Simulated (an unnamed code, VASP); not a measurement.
# Cross-check of Ga13H (Ga chain with a H atom on top of one atom) between VASP and the unnamed code

One calculation is typed for both programs; each brings its own data sets. How far apart do they land? Of the first pair: The structure shown is the start of the unnamed-code relaxation below; VASP solves that cell, so the two are compared at the walk's first step.

Main program and level: unnamed code; plane waves, with VASP 6.6.1 beside it; PBE.

## Step 1: The structure

The cell holds 14 atoms: 13 Ga and 1 H. Its edges and angles: a = 9.000 Å, b = 9.000 Å, c = 33.150 Å, α = 90.0°, β = 90.0°, γ = 90.0°. Vacuum lies along a and b. The structure's axis is c.

## Step 2: unnamed code: relaxation, PBE

The unnamed code runs on its default PAW (the set named soft_2) files.

The two programs are compared at the cell with which this relaxation starts, whose forces are those of its first step.

input.yaml reads:

```yaml
crystal:
  lattice:
    - [9.0, 0.0, 0.0]
    - [0.0, 9.0, 0.0]
    - [0.0, 0.0, 33.15]
  atoms:
    - { symbol: Ga, position: [0.5, 0.5, 0.0384615385] }
    - { symbol: Ga, position: [0.5, 0.5, 0.1153846154] }
    - { symbol: Ga, position: [0.5, 0.5, 0.1923076923] }
    - { symbol: Ga, position: [0.5, 0.5, 0.2692307692] }
    - { symbol: Ga, position: [0.5023183992, 0.4967350861, 0.344729873] }
    - { symbol: Ga, position: [0.4902500981, 0.4988225595, 0.4242059786] }
    - { symbol: Ga, position: [0.5001102421, 0.5017061468, 0.5009260074] }
    - { symbol: H, position: [0.6526039578, 0.5088409557, 0.4992064179] }
    - { symbol: Ga, position: [0.5012451769, 0.5091319361, 0.5768196811] }
    - { symbol: Ga, position: [0.5003809817, 0.4982937349, 0.6541488927] }
    - { symbol: Ga, position: [0.5, 0.5, 0.7307692308] }
    - { symbol: Ga, position: [0.5, 0.5, 0.8076923077] }
    - { symbol: Ga, position: [0.5, 0.5, 0.8846153846] }
    - { symbol: Ga, position: [0.5, 0.5, 0.9615384615] }
kpoints:
  mp_grid: { grid: [1, 1, 3] }
hamiltonian:
  xc: pbe
scf:
  occupations: { method: fermi_dirac, width: 0.1 }
relax:
  f_tol: 0.03
  max_steps: 80
  constraints: [{ sites: [0, 1, 2, 3, 10, 11, 12, 13] }]
```

The run is started by

```console
$ dft run input.yaml --threads 4 --pin off --max-ram 8192MiB --backend cpu --events-out ev --progress --plain --runs-dir out
```

Numbers of over 12 decimals in the logs are rounded to 6 here.

The log of the run:

```text
Engine: dft, x86_64-unknown-linux-gnu
Pseudopotentials: kind: paw
Pseudopotential: Ga, paw, valence charge 13, recommended cutoff 420 eV (normal), Ga.paw
Pseudopotential: H, paw, valence charge 1, recommended cutoff 420 eV (normal), H.paw
Functional definition: PBE
  parameter kappa = 0.804
  parameter beta = 0.066725
  exchange = pbe_x(kappa = kappa, mu = beta*pi^2/3)
  correlation = pbe_c(beta = beta)
Crystal: 14 atoms, lattice volume = 2685.150 Å³
Basis set: ecut = 420 eV, 52379 PW (Γ), exchange–correlation on 128×128×450 points (8 copies of the dense FFT grid, shifted against one another)
Bands: 102, of which v1, the nominal top of the filled ones, is band 85 counted from 1 (84 counted from 0)
Symmetry: 1 space group operations
Space group: P1 (ITA 1), of the structure as read, at distance tolerance 1.4e-4 Å
k-points: 2 of 3 (time reversal used)
Non-local potential: Ga, projectors of the file, l = 0: 2, l = 1: 2, l = 2: 3, l = 3: 1
Non-local potential: H, projectors of the file, l = 0: 2, l = 1: 1
PAW form: soft (Blöchl's): semilocal exchange-correlation on the pseudo side does not see the compensation charge
PAW one-centre angular grid: Ga, 590 points (default); XC on 64 Gauss nodes
PAW one-centre angular grid: H, 110 points (default); XC on 64 Gauss nodes
Initial density: superposition of atomic densities (neutral atoms: chi_scale 0, normalization atom), corrected by the library's trained network
Initial wavefunctions: pseudopotential atomic-orbital guess
Functional: x = pbe(κ = 0.804, μ = 0.219515), c = pbe(β = 0.066725)
SCF iter   1: F=—  HF=-49177.834254 eV  |F-HF|=—  |Δ(HF+E_count)|=         —  Δρ=1.10e-3  dr2=5.63e-1  ethr=1.77e-3  ⟨swp⟩=6.5  Hψ=701  notcnv=0
preconditioner: auto → LDOS  [metal: Δε(μ)=0.067 eV  Ē_g=13.690 eV  σ=0.100 eV  W_gap=0.16  n_scr=246 (ndim 8)  ℏωp=9.3 eV  f_vac=0.737  D(μ)=22.89/eV (n_scr^D=84)  β→1.0]
SCF iter   2: F=—  HF=-49177.827853 eV  |F-HF|=—  |Δ(HF+E_count)|=   6.40e-3  Δρ=4.56e-4  dr2=1.78e-2  ethr=3.31e-4  ⟨swp⟩=2.0  Hψ=239  notcnv=0
SCF iter   3: F=—  HF=-49177.829428 eV  |F-HF|=—  |Δ(HF+E_count)|=   1.58e-3  Δρ=2.35e-4  dr2=4.81e-3  ethr=1.05e-5  ⟨swp⟩=2.0  Hψ=377  notcnv=0
SCF iter   4: F=—  HF=-49177.829153 eV  |F-HF|=—  |Δ(HF+E_count)|=   2.75e-4  Δρ=1.55e-4  dr2=1.75e-3  ethr=2.83e-6  ⟨swp⟩=2.0  Hψ=376  notcnv=0
SCF iter   5: F=—  HF=-49177.828915 eV  |F-HF|=—  |Δ(HF+E_count)|=   2.38e-4  Δρ=7.67e-5  dr2=2.70e-4  ethr=1.03e-6  ⟨swp⟩=2.0  Hψ=376  notcnv=0
SCF iter   6: F=—  HF=-49177.828843 eV  |F-HF|=—  |Δ(HF+E_count)|=   7.18e-5  Δρ=2.50e-5  dr2=6.07e-5  ethr=1.59e-7  ⟨swp⟩=2.0  Hψ=377  notcnv=0
SCF iter   7: F=-49177.828830 eV  HF=-49177.828843 eV  |F-HF|=1.22e-5  |Δ(HF+E_count)|=   7.95e-7  Δρ=1.19e-5  dr2=1.72e-5  ethr=1.32e-8  ⟨swp⟩=4.0  Hψ=602  notcnv=0
SCF 1 converged in 7 iterations: F = -49177.828830 eV  dr2 = 1.72e-5
  greatest PAW one-centre occupation: 0.995 electrons in one spin orbital (limit 2), on the Ga atom at site 5 (counted from 0), in its partial waves of l = 2
relax step   1: F+E_penalty+E_count = -49177.82883040 eV  Δ(F+E_penalty+E_count) = +0.000e0 eV  max|allowed force component| = 4.662e0 eV/Å  Δτ_max = 0.0000 Å  (7 SCF iters, dr2 threshold 2.25e-5 eV, accepted)
[...]
relax step   2: F+E_penalty+E_count = -49178.24318494 eV  Δ(F+E_penalty+E_count) = -4.144e-1 eV  max|allowed force component| = 1.845e0 eV/Å  Δτ_max = 0.1934 Å  (6 SCF iters, dr2 threshold 1.00e-4 eV, accepted)
[...]
relax step  10: F+E_penalty+E_count = -49178.73584869 eV  Δ(F+E_penalty+E_count) = -2.801e-3 eV  max|allowed force component| = 2.780e-2 eV/Å  Δτ_max = 0.0543 Å  (8 SCF iters, accepted)
[...]
relax step  11: F+E_penalty+E_count = -49178.73998329 eV  Δ(F+E_penalty+E_count) = -4.135e-3 eV  max|allowed force component| = 4.286e-2 eV/Å  Δτ_max = 0.1745 Å  (9 SCF iters, accepted)
[...]
relax step  12: F+E_penalty+E_count = -49178.74072631 eV  Δ(F+E_penalty+E_count) = -7.430e-4 eV  max|allowed force component| = 2.646e-2 eV/Å  Δτ_max = 0.0516 Å  (8 SCF iters, accepted)
[...]
relax step  13: F+E_penalty+E_count = -49178.74119060 eV  Δ(F+E_penalty+E_count) = -4.643e-4 eV  max|allowed force component| = 8.079e-3 eV/Å  Δτ_max = 0.0475 Å  (8 SCF iters, accepted)
[...]
relax step  14: F+E_penalty+E_count = -49178.74144825 eV  Δ(F+E_penalty+E_count) = -2.576e-4 eV  max|allowed force component| = 8.349e-3 eV/Å  Δτ_max = 0.0451 Å  (7 SCF iters, accepted)
SCF converged after 7 iterations
Free energy (F): -49178.741448 eV
Harris-Foulkes:  -49178.741448 eV  (|F-HF|=2.77e-8)
Internal energy: -49178.015687 eV  (E = F + TS)
E sigma→0 (E₀):  -49178.378568 eV
Entropy (-TS):   -0.725761 eV (-51.840 meV/atom)
Fermi energy:    -2.517109 eV
--- Per-component energies (eV) ---
  E_band       = -2537.369243
  E_kinetic    = 1481.282714
  E_local      = -50822.854756  (includes V_loc(G=0)·N_el)
  E_nonlocal   = 5469.401083
  E_hartree    = 23650.127386
  E_xc         = -890.851168
  E_vxc        = -736.580935  (∫ρ·V_xc dr)
  E_paw        = -25785.784261  (= ΣΔE_a)
  E_vpaw       = -5228.871760  (= ΣTr[D̂ρ^β])
  E_aug_tail   = -0.002583  (compensation charges beyond the density's cutoff)
  E_ewald      = -2279.334103
  E_smearing   = -0.725761  (= −TS)
  E_closure    = 0.000000  (closes the sum)
  Σ components = -49178.741448   (vs F -49178.741448, Δ=0.00e0)
--- Forces (eV/Å), atoms counted from 1 ---
  atom   1  Ga     0.00835443     0.01905463     0.03329698
  atom   2  Ga    -0.00656830    -0.00372256     0.06018214
  atom   3  Ga    -0.05673946    -0.09511012    -0.08659097
  atom   4  Ga     0.04849010     0.08006104     0.29204366
  atom   5  Ga     0.00109984     0.00436350     0.00115036
  atom   6  Ga    -0.00231748    -0.00305806    -0.00391283
  atom   7  Ga    -0.00522955     0.00260122     0.00442763
  atom   8  H      0.00834870     0.00197408     0.00096960
  atom   9  Ga     0.00002104     0.00110980    -0.00272941
  atom  10  Ga     0.00273183    -0.00392105    -0.00495785
  atom  11  Ga     0.06346070     0.07361873    -0.28614488
  atom  12  Ga    -0.07168948    -0.08469011     0.08919964
  atom  13  Ga    -0.00907083    -0.00151193    -0.05874223
  atom  14  Ga     0.01908716     0.00921276    -0.03820603
  max |Σ_I F_I| component: 2.13e-5 eV/Å
--- Relaxed structure (14 steps of the walk, 14 accepted, 0 SCFs on fresh bases) ---
  F+E_penalty+E_count = -49178.74144825 eV   max|allowed force component| = 8.349e-3 eV/Å
  atoms:
    - { symbol: Ga, position: [0.5, 0.5, 0.0384615385] }
    - { symbol: Ga, position: [0.5, 0.5, 0.1153846154] }
    - { symbol: Ga, position: [0.5, 0.5, 0.1923076923] }
    - { symbol: Ga, position: [0.5, 0.5, 0.2692307692] }
    - { symbol: Ga, position: [0.444975, 0.401360, 0.343993] }
    - { symbol: Ga, position: [0.480872, 0.498024, 0.422916] }
    - { symbol: Ga, position: [0.514070, 0.446791, 0.500251] }
    - { symbol: H, position: [0.691829, 0.486900, 0.499953] }
    - { symbol: Ga, position: [0.480656, 0.497605, 0.577639] }
    - { symbol: Ga, position: [0.431243, 0.408612, 0.656421] }
    - { symbol: Ga, position: [0.5, 0.5, 0.730769] }
    - { symbol: Ga, position: [0.5, 0.5, 0.8076923077] }
    - { symbol: Ga, position: [0.5, 0.5, 0.884615] }
    - { symbol: Ga, position: [0.5, 0.5, 0.961538] }
```

Elapsed: 87 s, on 4 threads of Intel Xeon 6975P-C (Granite Rapids), shared host; peak memory 2.7 GiB.

Reading the cycles: dr2 is the Hartree energy of the density residual (eV), the measure of convergence; HF is the Harris–Foulkes estimate of the energy, which meets the free energy F at convergence.

## Step 3: VASP: single point, PBE, start cell, pair 1

The same cell, functional, mesh and smearing now go to VASP, with its own data sets.

Lines of VASP's logs that name or quote its potential files are left out.

INCAR reads:

```
SYSTEM = Ga13H
PREC = Accurate
ENCUT = 400
EDIFF = 1E-06
NELM = 120
ISMEAR = -1
SIGMA = 0.1
LREAL = .FALSE.
ALGO = Normal
GGA = PE
NBANDS = 105
LORBIT = 11
LWAVE = .FALSE.
LCHARG = .FALSE.
ISIF = 2
LASPH = .TRUE.
GGA_COMPAT = .FALSE.
KPAR = 2
```

POSCAR reads:

```
Ga13H
1.0
    9.0000000000      0.0000000000      0.0000000000
    0.0000000000      9.0000000000      0.0000000000
    0.0000000000      0.0000000000     33.1500000000
Ga H
13 1
Direct
    0.5000000000      0.5000000000      0.0384615385
    0.5000000000      0.5000000000      0.1153846154
    0.5000000000      0.5000000000      0.1923076923
    0.5000000000      0.5000000000      0.2692307692
    0.5023184444      0.4967351111      0.3447298643
    0.4902501111      0.4988225556      0.4242059729
    0.5001102222      0.5017061111      0.5009260030
    0.5012452222      0.5091318889      0.5768196682
    0.5003810000      0.4982937778      0.6541488989
    0.5000000000      0.5000000000      0.7307692308
    0.5000000000      0.5000000000      0.8076923077
    0.5000000000      0.5000000000      0.8846153846
    0.5000000000      0.5000000000      0.9615384615
    0.6526040000      0.5088410000      0.4992064253
```

KPOINTS reads:

```
Automatic mesh
0
Gamma
1 1 3
0 0 0
```

PAW data sets: Ga_d and H (PBE family, release 64).

The run is started by

```console
$ mpirun -np 4 vasp_std
```

The log of the run:

```text
[banner, memory and clock lines left out]
running    4 mpi-ranks, on    1 nodes
 distrk:  each k-point on    2 cores,    2 groups
 distr:  one band on    1 cores,    2 groups

 POSCAR found type information on POSCAR GaH
 POSCAR found :  2 types and      14 ions
 LDA part: xc-table for (Slater+PW92), standard interpolation
|                                                                             |
|           W    W    AA    RRRRR   N    N  II  N    N   GGGG   !!!           |
|           W    W   A  A   R    R  NN   N  II  NN   N  G    G  !!!           |
|           W    W  A    A  R    R  N N  N  II  N N  N  G       !!!           |
|           W WW W  AAAAAA  RRRRR   N  N N  II  N  N N  G  GGG   !            |
|           WW  WW  A    A  R   R   N   NN  II  N   NN  G    G                |
|           W    W  A    A  R    R  N    N  II  N    N   GGGG   !!!           |
|                                                                             |
|     The number of bands has been changed from the values supplied in        |
|     The orbitals not found in the WAVECAR file will be initialized with     |
|     random numbers, which is usually adequate. For correlated               |
|     calculations, however, you should redo the groundstate calculation.     |
|     I found NBANDS = 105. Now, NBANDS = 106.                                |
|                                                                             |

 POSCAR, INCAR and KPOINTS ok, starting setup
 FFT: planning ... GRIDC
 FFT: planning ... GRID_SOFT
 FFT: planning ... GRID
 WAVECAR not read
 entering main loop
       N       E                     dE             d eps       ncg     rms          rms(c)
DAV:   1     0.784563769205E+03    0.78456E+03   -0.63957E+04   584   0.105E+03
DAV:   2     0.415810301069E+02   -0.74298E+03   -0.72706E+03   544   0.250E+02
DAV:   3    -0.220340686158E+02   -0.63615E+02   -0.62373E+02   480   0.805E+01
DAV:   4    -0.256281739706E+02   -0.35941E+01   -0.35709E+01   528   0.202E+01
DAV:   5    -0.256926362640E+02   -0.64462E-01   -0.64317E-01   568   0.325E+00    0.607E+00
DAV:   6    -0.245598441913E+02    0.11328E+01   -0.52005E+00   640   0.141E+01    0.367E+00
DAV:   7    -0.263627822721E+02   -0.18029E+01   -0.17505E+01   528   0.302E+01    0.484E+00
DAV:   8    -0.239056950396E+02    0.24571E+01   -0.86601E+00   568   0.852E+00    0.112E+00
DAV:   9    -0.238906334098E+02    0.15062E-01   -0.10414E+00   496   0.711E+00    0.783E-01
DAV:  10    -0.238779030417E+02    0.12730E-01   -0.26923E-01   504   0.453E+00    0.553E-01
DAV:  11    -0.238962737894E+02   -0.18371E-01   -0.35954E-01   520   0.427E+00    0.642E-01
DAV:  12    -0.238720883584E+02    0.24185E-01   -0.25329E-01   520   0.350E+00    0.251E-01
DAV:  13    -0.238679891906E+02    0.40992E-02   -0.33113E-02   456   0.158E+00    0.153E-01
DAV:  14    -0.238676102082E+02    0.37898E-03   -0.11736E-02   528   0.129E+00    0.120E-01
[...]
DAV:  20    -0.238740360291E+02   -0.59543E-03   -0.84410E-05   444   0.703E-02    0.713E-03
DAV:  21    -0.238745054498E+02   -0.46942E-03   -0.41968E-05   436   0.764E-02    0.419E-03
DAV:  22    -0.238748771383E+02   -0.37169E-03   -0.27144E-05   428   0.328E-02    0.306E-03
DAV:  23    -0.238749963387E+02   -0.11920E-03   -0.91258E-06   424   0.153E-02    0.166E-03
DAV:  24    -0.238750323442E+02   -0.36006E-04   -0.35328E-06   310   0.160E-02    0.752E-04
DAV:  25    -0.238750424322E+02   -0.10088E-04   -0.11223E-06   280   0.813E-03    0.596E-04
DAV:  26    -0.238750434969E+02   -0.10647E-05   -0.38755E-07   272   0.392E-03    0.342E-04
DAV:  27    -0.238750437035E+02   -0.20658E-06   -0.12523E-07   256   0.329E-03
   1 F= -.23875044E+02 E0= -.23497145E+02  d E =-.755797E+00
```

Hardware: 4 MPI ranks of Intel Xeon Platinum 8375C at 2.90GHz (Ice Lake), shared host.

From OUTCAR (step 3):

```text
ion  position               nearest neighbor table
   1  0.500  0.500  0.038-   2 2.55  13 2.55
   2  0.500  0.500  0.115-   3 2.55   1 2.55
   3  0.500  0.500  0.192-   2 2.55   4 2.55
   4  0.500  0.500  0.269-   5 2.50   3 2.55
   5  0.502  0.497  0.345-   4 2.50   6 2.64
   6  0.490  0.499  0.424-   7 2.54   5 2.64
   7  0.500  0.502  0.501-  14 1.38   8 2.52   6 2.54
   8  0.501  0.509  0.577-   7 2.52   9 2.57
   9  0.500  0.498  0.654-  10 2.54   8 2.57
  10  0.500  0.500  0.731-   9 2.54  11 2.55
  11  0.500  0.500  0.808-  12 2.55  10 2.55
  12  0.500  0.500  0.885-  11 2.55  13 2.55
  13  0.500  0.500  0.962-  12 2.55   1 2.55
  14  0.653  0.509  0.499-   7 1.38

  LATTYP: Found a simple tetragonal cell.
 ALAT       =     9.0000000000
 C/A-ratio  =     3.6833333333

 Subroutine GETGRP returns: Found  1 space group operations
 (whereof  1 operations were pure point group operations)

The static configuration has the point symmetry C_1 .

 Found      2 irreducible k-points:

   k-points           NKPTS =      2   k-points in BZ     NKDIM =      2   number of bands    NBANDS=    106

   dimension x,y,z NGX =    60 NGY =   60 NGZ =  216
   dimension x,y,z NGXF=   120 NGYF=  120 NGZF=  432

   ENCUT  =  400.0 eV  29.40 Ry    5.42 a.u.  14.68 14.68 54.06*2*pi/ulx,y,z

   NELECT =     170.0000    total number of electrons

 k-points in reciprocal lattice and weights: Automatic mesh
   0.00000000  0.00000000  0.00000000       0.333
   0.00000000  0.00000000  0.33333333       0.667

 average (electrostatic) potential at core
       1 -73.6861       2 -73.6994       3 -73.6849       4 -73.6267       5 -73.7223
       6 -73.9194       7 -73.2990       8 -73.8548       9 -73.7194      10 -73.6537
      11 -73.6871      12 -73.6944      13 -73.6854      14 -40.3014

 E-fermi :  -2.9790

 k-point     1 :       0.0000    0.0000    0.0000
  band No.  band energies     occupation
    ...
     83      -3.1965      1.79597
     84      -3.1042      1.55507
     85      -3.1016      1.54627
     86      -3.0912      1.50860
     87      -2.8762      0.52697
     88      -2.6844      0.09981
     89      -2.6805      0.09616
     90      -2.6487      0.07094
     91      -2.2422      0.00126
     92      -1.9735      0.00009
    ...

 k-point     2 :       0.0000    0.0000    0.3333
  band No.  band energies     occupation
    ...
     82      -3.2059      1.81244
     83      -3.1786      1.76068
     84      -3.0922      1.51222
     85      -2.9888      1.04884
     86      -2.9262      0.74179
     87      -2.8417      0.40434
     88      -2.8062      0.30170
     89      -2.6039      0.04588
     90      -2.4586      0.01092
     91      -2.3381      0.00329
    ...

  Total        6.0859416     -0.1559630     -5.5746222      0.2993740     -0.0278510     -0.2654991
  in kB        3.6313642     -0.0930601     -3.3262698      0.1786307     -0.0166182     -0.1584182
  external PRESSURE =       0.0706781 kB  Pullay stress =       0.0000000 kB

  energy-cutoff  :      400.00
  volume of cell :     2685.15
      direct lattice vectors                 reciprocal lattice vectors
     9.000000000  0.000000000  0.000000000     0.111111111  0.000000000  0.000000000
     0.000000000  9.000000000  0.000000000     0.000000000  0.111111111  0.000000000
     0.000000000  0.000000000 33.150000000     0.000000000  0.000000000  0.030165913

 POSITION                                       TOTAL-FORCE (eV/Angst)
 -----------------------------------------------------------------------------------
      4.50000      4.50000      1.27500         0.005989      0.002783     -0.004788
      4.50000      4.50000      3.82500        -0.018998     -0.001531      0.004202
      4.50000      4.50000      6.37500         0.029435     -0.004760      0.098545
      4.50000      4.50000      8.92500        -0.018363      0.012597     -0.193910
      4.52087      4.47062     11.42780        -0.039186     -0.014670      0.225381
      4.41225      4.48940     14.06243        -0.074157      0.010494     -0.028667
      4.50099      4.51535     16.60570        -4.368187     -0.235046      0.156560
      4.51121      4.58219     19.12157        -0.037927      0.044082     -0.081560
      4.50343      4.48464     21.68504        -0.102651     -0.053937      0.090290
      4.50000      4.50000     24.22500         0.022297      0.025831     -0.005000
      4.50000      4.50000     26.77500         0.024087     -0.000676     -0.060592
      4.50000      4.50000     29.32500        -0.023422     -0.005626     -0.006703
      4.50000      4.50000     31.87500         0.007150      0.001491      0.005100
      5.87344      4.57957     16.54869         4.593932      0.218967     -0.198859
 -----------------------------------------------------------------------------------
    total drift:                                0.002651     -0.001133     -0.003482

  FREE ENERGIE OF THE ION-ELECTRON SYSTEM (eV)
  ---------------------------------------------------
  free  energy   TOTEN  =       -23.8750437035 eV

  energy  without entropy=      -23.1192470232  energy(sigma->0) =      -23.49714536

 total charge
# of ion       s       p       d       tot
------------------------------------------
    1        1.097   0.479   9.919  11.496
    2        1.097   0.479   9.919  11.495
    3        1.094   0.480   9.919  11.493
    4        1.088   0.500   9.919  11.506
    5        1.094   0.481   9.919  11.494
    6        1.112   0.434   9.921  11.467
    7        1.017   0.808   9.965  11.790
    8        1.102   0.463   9.921  11.486
    9        1.090   0.489   9.919  11.497
   10        1.089   0.489   9.919  11.497
   11        1.095   0.480   9.919  11.494
   12        1.097   0.479   9.919  11.495
   13        1.097   0.479   9.919  11.496
   14        0.605   0.020   0.000   0.626
--------------------------------------------------
tot         14.774   6.560 128.999 150.332
```

(Continued in part 2 of 2.)

[Lines on the potential files, build, host, timing and source positions are cut from VASP's logs without a mark.]

[Logs are printed without paths, hosts, clocks, repeated set-up lines and the standing remarks that a program may print on its own settings, such as how far it seeks lower states.]

[Hosts, paths, dates, database ids (printed as entryN), source tags and the programs' standing remarks are cut or masked in the printed files.]

[VASP runs that did not converge can be left out without a line of their own.]
